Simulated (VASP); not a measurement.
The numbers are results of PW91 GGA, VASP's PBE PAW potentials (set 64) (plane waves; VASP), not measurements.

A VASP calculation is set up with these files.

File POSCAR:
```
Li2Se
1
    0.0000000000     3.0618748364     3.0618748364
    3.0618748364     0.0000000000     3.0618748364
    3.0618748364     3.0618748364     0.0000000000
Li Se
2 1
Direct
  0.2500000000   0.2500000000   0.2500000000
  0.7500000000   0.7500000000   0.7500000000
  0.0000000000   1.0000000000   0.0000000000
```

### INCAR
```
PREC=Accurate
LCHARG=.FALSE.
SIGMA=0.05
NELM=100
ENCUT=520   # plane-wave cut-off (eV)
LWAVE=.FALSE.
ALGO=Normal   # blocked Davidson
LREAL=.FALSE.
SYSTEM=Li2Se
GGA=91   # PW91
ISMEAR=0   # Gaussian
EDIFF=1E-7   # SCF stop (eV)
ISIF=2
LMAXMIX=4
LASPH=.TRUE.   # aspherical one-centre terms
```

KPOINTS:
```
Automatic mesh
0
Gamma
 6 6 6
```

POTCAR, in this order: Li_sv Se (PBE.64 set). Program: vasp_std.

The run wrote:

### OUTCAR
```
 ion  position               nearest neighbor table
   1  0.250  0.250  0.250-   3 2.65   3 2.65   3 2.65   3 2.65
   2  0.750  0.750  0.750-   3 2.65   3 2.65   3 2.65   3 2.65
   3  0.000  0.000  0.000-   1 2.65   2 2.65   2 2.65   2 2.65   2 2.65   1 2.65   1 2.65   1 2.65
  LATTYP: Found a face centered cubic cell.
 ALAT       =     6.1237496728
 Subroutine PRICEL returns:
 Original cell was already a primitive cell.
 Subroutine GETGRP returns: Found 48 space group operations
The static configuration has the point symmetry O_h .
The dynamic configuration has the point symmetry O_h .
 Subroutine INISYM returns: Found 48 space group operations
 Subroutine IBZKPT returns following result:
 Found     16 irreducible k-points:

 Following reciprocal coordinates:
            Coordinates               Weight
  0.000000  0.000000  0.000000      1.000000
  0.166667  0.000000  0.000000      8.000000
  0.333333  0.000000  0.000000      8.000000
  0.500000  0.000000  0.000000      4.000000
  0.166667  0.166667  0.000000      6.000000
  0.333333  0.166667  0.000000     24.000000
  0.500000  0.166667  0.000000     24.000000
 -0.333333  0.166667  0.000000     24.000000
 -0.166667  0.166667  0.000000     12.000000
  0.333333  0.333333  0.000000      6.000000
  0.500000  0.333333  0.000000     24.000000
 -0.333333  0.333333  0.000000     12.000000
  0.500000  0.500000  0.000000      3.000000
  0.500000  0.333333  0.166667     24.000000
 -0.333333  0.333333  0.166667     24.000000
 -0.333333  0.500000  0.166667     12.000000
   k-points           NKPTS =     16   k-points in BZ     NKDIM =     16   number of bands    NBANDS=     10
   number of dos      NEDOS =    301   number of ions     NIONS =      3
   total plane-waves  NPLWV =  32768
   dimension x,y,z NGX =    32 NGY =   32 NGZ =   32
   dimension x,y,z NGXF=    64 NGYF=   64 NGZF=   64
   ions per type =               2   1
   PREC   = accura    normal or accurate (medium, high low for compatibility)
   ISTART =      0    job   : 0-new  1-cont  2-samecut
   ICHARG =      2    charge: 1-file 2-atom 10-const
   ISPIN  =      1    spin polarized calculation?
   LNONCOLLINEAR =      F non collinear calculations
   LSORBIT =      F    spin-orbit coupling
   INIWAV =      1    electr: 0-lowe 1-rand  2-diag
   ENCUT  =  520.0 eV  38.22 Ry    6.18 a.u.   8.05  8.05  8.05*2*pi/ulx,y,z
   NELM   =    100;   NELMIN=  2; NELMDL= -5     # of ELM steps
   EDIFF  = 0.1E-06   stopping-criterion for ELM
   LREAL  =      F    real-space projection
   NLSPLINE    = F    spline interpolate recip. space projectors
   LMAXMIX     =    4 max onsite mixed and CHGCAR
   VOSKOWN=      0    Vosko Wilk Nusair interpolation
   EDIFFG = 0.1E-05   stopping-criterion for IOM
   NSW    =      0    number of steps for IOM
   NBLOCK =      1;   KBLOCK =      1    inner block; outer block
   IBRION =     -1    ionic relax: 0-MD 1-quasi-New 2-CG
   NFREE  =      0    steps in history (QN), initial steepest desc. (CG)
   ISIF   =      2    stress and relaxation
   ISYM   =      2    0-nonsym 1-usesym 2-fastsym
   TEIN   =    0.0    initial temperature
   TEBEG  =    0.0;   TEEND  =   0.0 temperature during run
   SMASS  =  -3.00    Nose mass-parameter (am)
   PSTRESS=    0.0 pullay stress
   NELECT =      12.0000    total number of electrons
   EFERMI =   0.00;   METHOD = LEGACY
   ISMEAR =     0;   SIGMA  =   0.05  broadening in eV -4-tet -1-fermi 0-gaus
   IALGO  =     38    algorithm
   LDIAG  =      T    sub-space diagonalisation (order eigenvalues)
   IMIX   =      4    mixing-type and parameters
     AMIX     =   0.40;   BMIX     =  1.00
     AMIX_MAG =   1.60;   BMIX_MAG =  1.00
     AMIN     =   0.10
   GGA     = 91    functional components
   VOSKOWN =     0    Vosko Wilk Nusair interpolation
...
```

**OSZICAR**
```
       N       E                     dE             d eps       ncg     rms          rms(c)
DAV:   1     0.372122207333E+02    0.37212E+02   -0.58189E+03   320   0.116E+03
DAV:   2    -0.535933770353E+01   -0.42572E+02   -0.41105E+02   396   0.191E+02
DAV:   3    -0.112058676514E+02   -0.58465E+01   -0.58305E+01   570   0.528E+01
DAV:   4    -0.113961253431E+02   -0.19026E+00   -0.19013E+00   464   0.119E+01
DAV:   5    -0.114023495505E+02   -0.62242E-02   -0.62240E-02   468   0.159E+00    0.275E+00
DAV:   6    -0.111987382679E+02    0.20361E+00   -0.38161E-01   356   0.270E+00    0.169E+00
DAV:   7    -0.111801857729E+02    0.18552E-01   -0.16054E-01   412   0.193E+00    0.740E-01
DAV:   8    -0.111872448778E+02   -0.70591E-02   -0.21828E-02   436   0.985E-01    0.222E-01
DAV:   9    -0.111872145753E+02    0.30302E-04   -0.14271E-03   434   0.201E-01    0.106E-01
DAV:  10    -0.111875426824E+02   -0.32811E-03   -0.55075E-04   354   0.145E-01    0.417E-02
DAV:  11    -0.111875489329E+02   -0.62505E-05   -0.23012E-05   428   0.380E-02    0.588E-03
DAV:  12    -0.111875533127E+02   -0.43798E-05   -0.82097E-06   348   0.180E-02    0.545E-03
DAV:  13    -0.111875527590E+02    0.55367E-06   -0.43044E-07   448   0.466E-03    0.124E-03
DAV:  14    -0.111875526786E+02    0.80463E-07   -0.45649E-08   270   0.138E-03
   1 F= -.11187553E+02 E0= -.11187553E+02  d E =-.965941E-15
```

OUTCAR:
```
------------------------ aborting loop because EDIFF is reached ----------------------------------------
  FORCE on cell =-STRESS in cart. coord.  units (eV):
  Direction    XX          YY          ZZ          XY          YZ          ZX
  --------------------------------------------------------------------------------------
  Total       -0.6079194     -0.6079194     -0.6079194      0.0000000      0.0000000      0.0000000
  in kB      -16.9654064    -16.9654064    -16.9654064      0.0000000      0.0000000      0.0000000
  external PRESSURE =     -16.9654064 kB  Pullay stress =       0.0000000 kB
  volume of cell :       57.41
      direct lattice vectors                 reciprocal lattice vectors
     0.000000000  3.061874836  3.061874836    -0.163298641  0.163298641  0.163298641
     3.061874836  0.000000000  3.061874836     0.163298641 -0.163298641  0.163298641
     3.061874836  3.061874836  0.000000000     0.163298641  0.163298641 -0.163298641
 POSITION                                       TOTAL-FORCE (eV/Angst)
 -----------------------------------------------------------------------------------
      1.53094      1.53094      1.53094        -0.000000     -0.000000     -0.000000
      4.59281      4.59281      4.59281         0.000000      0.000000      0.000000
      0.00000      0.00000      0.00000         0.000000      0.000000      0.000000
 -----------------------------------------------------------------------------------
    total drift:                                0.000000     -0.000000      0.000000
  FREE ENERGIE OF THE ION-ELECTRON SYSTEM (eV)
  ---------------------------------------------------
  free  energy   TOTEN  =       -11.1875526786 eV

  energy  without entropy=      -11.1875526786  energy(sigma->0) =      -11.18755268
```
(Selected blocks of OUTCAR.)

The compound is Li2Se in the antifluorite structure. This cell is one point of a volume scan, at 1.06 of the reference volume.
